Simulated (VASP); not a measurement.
Method: PBEsol GGA, VASP's PBE PAW potentials (set 64) (plane waves; VASP).

Input for VASP

**KPOINTS**
```
kpoints
0
G
 7 7 7
```

File POSCAR:
```
KNbO3
1
    2.9294250000     1.6913050000     2.4020880000
   -2.9294250000     1.6913050000     2.4020880000
    0.0000000000    -3.3826090000     2.4020880000
K Nb O
1 1 3
Direct
  0.9856670000   1.0005380000   0.9663080000
  0.5052120000   0.4956110000   0.4996660000
  0.9656080000   0.4728930000   0.4730280000
  0.4700380000   0.9719170000   0.4721690000
  0.4669460000   0.4525110000   0.9822990000
```

**INCAR**
```
! general
SYSTEM  = KNbO3
PREC    = Accurate
ENCUT   = 400   ! plane-wave cut-off (eV)
LREAL   = F   ! projection in real space or not
LASPH   = T   ! aspherical one-centre terms

! electronic loop
EDIFF   = 1E-6
NELM    = 100   ! most electronic steps
ALGO    = Normal   ! blocked Davidson
LMAXMIX = 4

! smearing
ISMEAR  = -1
SIGMA   = 0.05   ! width (eV)

! functional
GGA     = PS   ! PBEsol

! ions
ISIF    = 2

! output
LWAVE   = F
LCHARG  = F
```

POTCAR, in this order: K_sv Nb_sv O (PBE.64 set). Program: vasp_std.

At this cut-off the stress carries a Pulay error, which pulls relaxed volumes low.

Question: Estimate the energy per atom (σ→0), pressure, largest force.

Answer: 
```json
{
  "energy per atom (σ→0)": "-8.067 eV/atom",
  "pressure": "-198.0 kbar",
  "largest_force": "1.219 eV/Å"
}
```

File OSZICAR:
```
...
DAV:   9    -0.403319976003E+02    0.61575E-01   -0.31963E-01 11712   0.414E+00    0.702E-01
DAV:  10    -0.403330153657E+02   -0.10178E-02   -0.29332E-02 11944   0.127E+00    0.144E-01
DAV:  11    -0.403328339310E+02    0.18143E-03   -0.21305E-03 13200   0.311E-01    0.550E-02
DAV:  12    -0.403328508252E+02   -0.16894E-04   -0.10068E-04 12640   0.787E-02    0.367E-02
DAV:  13    -0.403328758358E+02   -0.25011E-04   -0.84259E-05 10840   0.593E-02    0.135E-02
DAV:  14    -0.403328749654E+02    0.87035E-06   -0.17012E-05 12368   0.281E-02    0.444E-03
DAV:  15    -0.403328747166E+02    0.24881E-06   -0.82263E-07  7520   0.774E-03
   1 F= -.40332875E+02 E0= -.40332875E+02  d E =-.444842E-09
```

The structure starts from a computed database's KNbO3 entry (R3m), but the atoms were moved at random off their sites, which leaves no symmetry (P1) and gives the large forces. The cell was not relaxed at this level: it is stretched, as the strongly negative pressure shows. How R3m stands against other phases isn't given here.
